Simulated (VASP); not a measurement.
VASP runs on MgSe (rock salt) share one base input (PBE GGA, plane waves, VASP's PBE PAW potentials (set 64)) and change the settings named in each case.

File POSCAR:
```
MgSe
1.0
  0.0000000000   2.7300000000   2.7300000000
  2.7300000000   0.0000000000   2.7300000000
  2.7300000000   2.7300000000   0.0000000000
Mg Se
1 1
Cartesian
  0.0000000000   0.0000000000   0.0000000000
  2.7300000000   2.7300000000   2.7300000000
```

**INCAR**
```
SYSTEM = MgSe
PREC = Accurate
ENCUT = 550
EDIFF = 1E-7
NELM = 100
ALGO = Normal
LREAL = .FALSE.
LASPH = .TRUE.
ISMEAR = 0
SIGMA = 0.05
GGA = PE
LMAXMIX = 4
LWAVE = .FALSE.
LCHARG = .FALSE.
ISIF = 2
```

**KPOINTS**
```
Automatic mesh
0
Gamma
7 7 7
0 0 0
```

POTCAR, in this order: Mg Se (PBE.64 set). Program: vasp_std.

```json
[
 {"change": "base run", "electronic steps": "13"},
 {"change": "LOPTICS = .TRUE., NBANDS = 5, NEDOS = 601", "electronic steps": "12"},
 {"change": "LOPTICS = .TRUE., NBANDS = 6, NEDOS = 601", "electronic steps": "12"},
 {"change": "LOPTICS = .TRUE., NBANDS = 8, NEDOS = 601", "electronic steps": "13"},
 {"change": "LOPTICS = .TRUE., NBANDS = 12, NEDOS = 601", "electronic steps": "13"},
 {"change": "LOPTICS = .TRUE., NBANDS = 20, NEDOS = 601", "electronic steps": "13"},
 {"change": "LOPTICS = .TRUE., NBANDS = 36, NEDOS = 601", "electronic steps": "12"},
 {"change": "LOPTICS = .TRUE., NBANDS = 68, NEDOS = 601", "electronic steps": "11"},
 {"change": "LOPTICS = .TRUE., NBANDS = 132, NEDOS = 601", "electronic steps": "12"}
]
```

The compound is MgSe in the rock salt structure. The cell was not relaxed at this level.
